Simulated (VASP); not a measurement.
OSZICAR of a VASP run on Al$_{32}$As$_{32}$H:

File OSZICAR:
```
       N       E                     dE             d eps       ncg     rms          rms(c)
DAV:   1     0.135563241838E+04    0.13556E+04   -0.93130E+04   652   0.111E+03
DAV:   2    -0.129340673918E+03   -0.14850E+04   -0.14101E+04   853   0.198E+02
DAV:   3    -0.292604554418E+03   -0.16326E+03   -0.16127E+03   776   0.662E+01
DAV:   4    -0.297357840645E+03   -0.47533E+01   -0.47302E+01   760   0.127E+01
DAV:   5    -0.297453045108E+03   -0.95204E-01   -0.95021E-01   800   0.200E+00    0.184E+01
RMM:   6    -0.289966391267E+03    0.74867E+01   -0.12390E+01   652   0.470E+00    0.106E+01
RMM:   7    -0.289168209610E+03    0.79818E+00   -0.13299E+01   652   0.491E+00    0.387E+00
RMM:   8    -0.289075716618E+03    0.92493E-01   -0.91452E-01   652   0.198E+00    0.223E+00
RMM:   9    -0.289099926991E+03   -0.24210E-01   -0.32632E-01   652   0.101E+00    0.821E-01
RMM:  10    -0.289084622160E+03    0.15305E-01   -0.89359E-02   654   0.467E-01    0.274E-01
RMM:  11    -0.289086827210E+03   -0.22051E-02   -0.10666E-02   662   0.196E-01    0.145E-01
RMM:  12    -0.289087646614E+03   -0.81940E-03   -0.42374E-03   652   0.127E-01    0.627E-02
RMM:  13    -0.289087691500E+03   -0.44886E-04   -0.56502E-04   664   0.509E-02    0.302E-02
RMM:  14    -0.289087680371E+03    0.11128E-04   -0.21216E-04   655   0.264E-02    0.778E-03
RMM:  15    -0.289087689175E+03   -0.88036E-05   -0.52194E-05   507   0.133E-02
   1 F= -.28908769E+03 E0= -.28907544E+03  d E =-.289088E+03  mag=     1.0000
       N       E                     dE             d eps       ncg     rms          rms(c)
DAV:   1    -0.289296229757E+03   -0.20855E+00   -0.49124E+00   712   0.415E+00    0.743E-01
RMM:   2    -0.289320076528E+03   -0.23847E-01   -0.31684E-01   652   0.989E-01    0.259E-01
RMM:   3    -0.289323187319E+03   -0.31108E-02   -0.50534E-02   662   0.418E-01    0.191E-01
RMM:   4    -0.289323467578E+03   -0.28026E-03   -0.93006E-03   664   0.184E-01    0.905E-02
RMM:   5    -0.289323656995E+03   -0.18942E-03   -0.21502E-03   678   0.948E-02    0.438E-02
RMM:   6    -0.289323711015E+03   -0.54020E-04   -0.47197E-04   721   0.462E-02    0.318E-02
RMM:   7    -0.289323722082E+03   -0.11067E-04   -0.10258E-04   615   0.218E-02    0.921E-03
RMM:   8    -0.289323723540E+03   -0.14583E-05   -0.27050E-05   438   0.117E-02
   2 F= -.28932372E+03 E0= -.28931247E+03  d E =-.236034E+00  mag=     1.0000
       N       E                     dE             d eps       ncg     rms          rms(c)
DAV:   1    -0.289355809441E+03   -0.32087E-01   -0.22100E+00   664   0.281E+00    0.483E-01
RMM:   2    -0.289366139669E+03   -0.10330E-01   -0.14046E-01   652   0.674E-01    0.173E-01
RMM:   3    -0.289367471351E+03   -0.13317E-02   -0.22697E-02   663   0.285E-01    0.121E-01
RMM:   4    -0.289367611493E+03   -0.14014E-03   -0.41386E-03   661   0.125E-01    0.589E-02
RMM:   5    -0.289367699941E+03   -0.88448E-04   -0.96735E-04   677   0.648E-02    0.286E-02
RMM:   6    -0.289367725197E+03   -0.25256E-04   -0.22328E-04   705   0.318E-02    0.206E-02
RMM:   7    -0.289367729857E+03   -0.46592E-05   -0.46470E-05   506   0.150E-02
   3 F= -.28936773E+03 E0= -.28935734E+03  d E =-.280041E+00  mag=     1.0000
       N       E                     dE             d eps       ncg     rms          rms(c)
DAV:   1    -0.289442645486E+03   -0.74920E-01   -0.11161E+00   661   0.217E+00    0.317E-01
RMM:   2    -0.289446959060E+03   -0.43136E-02   -0.51961E-02   652   0.434E-01    0.135E-01
RMM:   3    -0.289447877166E+03   -0.91811E-03   -0.97184E-03   659   0.199E-01    0.101E-01
RMM:   4    -0.289447947643E+03   -0.70477E-04   -0.19144E-03   657   0.917E-02    0.404E-02
RMM:   5    -0.289448012649E+03   -0.65006E-04   -0.51914E-04   658   0.505E-02    0.211E-02
RMM:   6    -0.289448027244E+03   -0.14595E-04   -0.12416E-04   676   0.251E-02    0.205E-02
RMM:   7    -0.289448028365E+03   -0.11209E-05   -0.31224E-05   451   0.124E-02
   4 F= -.28944803E+03 E0= -.28944026E+03  d E =-.802985E-01  mag=     1.0000
       N       E                     dE             d eps       ncg     rms          rms(c)
DAV:   1    -0.289504321929E+03   -0.56295E-01   -0.36686E+00   655   0.392E+00    0.567E-01
RMM:   2    -0.289517917891E+03   -0.13596E-01   -0.17116E-01   652   0.784E-01    0.237E-01
RMM:   3    -0.289520823701E+03   -0.29058E-02   -0.31242E-02   660   0.357E-01    0.176E-01
RMM:   4    -0.289521161419E+03   -0.33772E-03   -0.54399E-03   657   0.159E-01    0.733E-02
RMM:   5    -0.289521339207E+03   -0.17779E-03   -0.15241E-03   661   0.889E-02    0.348E-02
RMM:   6    -0.289521377527E+03   -0.38320E-04   -0.39292E-04   742   0.439E-02    0.358E-02
RMM:   7    -0.289521382115E+03   -0.45875E-05   -0.73792E-05   585   0.188E-02
   5 F= -.28952138E+03 E0= -.28951756E+03  d E =-.153652E+00  mag=     1.0000
       N       E                     dE             d eps       ncg     rms          rms(c)
DAV:   1    -0.289524179408E+03   -0.28019E-02   -0.38223E-01   712   0.126E+00    0.178E-01
RMM:   2    -0.289525569365E+03   -0.13900E-02   -0.18005E-02   652   0.254E-01    0.750E-02
RMM:   3    -0.289525879085E+03   -0.30972E-03   -0.32794E-03   661   0.116E-01    0.568E-02
RMM:   4    -0.289525919965E+03   -0.40879E-04   -0.55408E-04   657   0.514E-02    0.246E-02
RMM:   5    -0.289525938277E+03   -0.18313E-04   -0.16006E-04   660   0.290E-02    0.112E-02
RMM:   6    -0.289525942034E+03   -0.37566E-05   -0.38496E-05   474   0.143E-02
   6 F= -.28952594E+03 E0= -.28952303E+03  d E =-.158212E+00  mag=     1.0000
       N       E                     dE             d eps       ncg     rms          rms(c)
DAV:   1    -0.289574105251E+03   -0.48167E-01   -0.27984E+00   652   0.328E+00    0.508E-01
RMM:   2    -0.289585648380E+03   -0.11543E-01   -0.14620E-01   652   0.713E-01    0.195E-01
RMM:   3    -0.289587800386E+03   -0.21520E-02   -0.24776E-02   656   0.316E-01    0.141E-01
RMM:   4    -0.289588061433E+03   -0.26105E-03   -0.42912E-03   661   0.139E-01    0.623E-02
RMM:   5    -0.289588169548E+03   -0.10811E-03   -0.10184E-03   663   0.731E-02    0.290E-02
RMM:   6    -0.289588198673E+03   -0.29124E-04   -0.26910E-04   731   0.360E-02    0.255E-02
RMM:   7    -0.289588203547E+03   -0.48743E-05   -0.61450E-05   561   0.167E-02
   7 F= -.28958820E+03 E0= -.28958686E+03  d E =-.622615E-01  mag=     1.0000
       N       E                     dE             d eps       ncg     rms          rms(c)
DAV:   1    -0.289592547167E+03   -0.43485E-02   -0.67084E-01   712   0.161E+00    0.245E-01
RMM:   2    -0.289595282794E+03   -0.27356E-02   -0.34980E-02   652   0.350E-01    0.950E-02
RMM:   3    -0.289595803885E+03   -0.52109E-03   -0.59798E-03   655   0.156E-01    0.685E-02
RMM:   4    -0.289595871972E+03   -0.68086E-04   -0.10509E-03   662   0.689E-02    0.309E-02
RMM:   5    -0.289595898674E+03   -0.26703E-04   -0.25329E-04   665   0.363E-02    0.148E-02
RMM:   6    -0.289595905284E+03   -0.66101E-05   -0.61337E-05   556   0.177E-02
   8 F= -.28959591E+03 E0= -.28959504E+03  d E =-.699633E-01  mag=     1.0000
       N       E                     dE             d eps       ncg     rms          rms(c)
DAV:   1    -0.289604135394E+03   -0.82367E-02   -0.62395E-01   722   0.148E+00    0.256E-01
RMM:   2    -0.289607014565E+03   -0.28792E-02   -0.39843E-02   652   0.350E-01    0.909E-02
RMM:   3    -0.289607452611E+03   -0.43805E-03   -0.64413E-03   656   0.151E-01    0.645E-02
RMM:   4    -0.289607469387E+03   -0.16776E-04   -0.11383E-03   658   0.655E-02    0.291E-02
RMM:   5    -0.289607489281E+03   -0.19894E-04   -0.25220E-04   663   0.333E-02    0.146E-02
RMM:   6    -0.289607494961E+03   -0.56799E-05   -0.56148E-05   535   0.161E-02
   9 F= -.28960749E+03 E0= -.28960608E+03  d E =-.115897E-01  mag=     1.0000
       N       E                     dE             d eps       ncg     rms          rms(c)
DAV:   1    -0.289607667812E+03   -0.17853E-03   -0.29853E-02   744   0.324E-01    0.572E-02
RMM:   2    -0.289607808689E+03   -0.14088E-03   -0.19719E-03   652   0.783E-02    0.206E-02
RMM:   3    -0.289607829669E+03   -0.20980E-04   -0.32706E-04   654   0.343E-02    0.145E-02
RMM:   4    -0.289607830702E+03   -0.10331E-05   -0.60609E-05   556   0.151E-02
  10 F= -.28960783E+03 E0= -.28960626E+03  d E =-.119254E-01  mag=     1.0000
       N       E                     dE             d eps       ncg     rms          rms(c)
DAV:   1    -0.289609318261E+03   -0.14886E-02   -0.86143E-02   668   0.572E-01    0.101E-01
RMM:   2    -0.289609736798E+03   -0.41854E-03   -0.54453E-03   652   0.134E-01    0.365E-02
RMM:   3    -0.289609800506E+03   -0.63707E-04   -0.87492E-04   654   0.586E-02    0.252E-02
RMM:   4    -0.289609805828E+03   -0.53219E-05   -0.16179E-04   661   0.260E-02    0.119E-02
RMM:   5    -0.289609808879E+03   -0.30509E-05   -0.35335E-05   473   0.133E-02
  11 F= -.28960981E+03 E0= -.28960790E+03  d E =-.197818E-02  mag=     1.0000
```

Task: Which electronic solver shows in the log?

Result: It is blocked Davidson (ALGO = Normal, or the opening steps of other solvers) and then RMM-DIIS (ALGO = Fast or VeryFast). The INCAR had ALGO = Fast.

Task: How was spin treated?

Result: Collinear spin (ISPIN = 2): the summary line carries one mag value, 1.00 μB in the cell.

Task: Can the final energy be trusted as converged?

Result: The run converged. It stopped with EDIFF = 1E-5, NELM = 100, NSW = 60 and EDIFFG = -0.03 after 11 ionic steps (PBE GGA, plane waves, VASP's PBE PAW potentials (set 64)). The cell is charged, with a uniform compensating background. The supercell is sampled at Γ alone, which is coarse: total energies, pressure and levels can be off, energies of defects by several tenths of an eV.

The cell is a supercell with a defect, built from AlAs (zinc blende): H_i, charge -2. The unpaired electron isn't bound at the hydrogen: it spreads over the whole cell, as in a conduction-band state of the host, so the energy isn't that of a localised -2 defect. The total moment is imposed (NUPDOWN), so this need not be the lowest spin state.
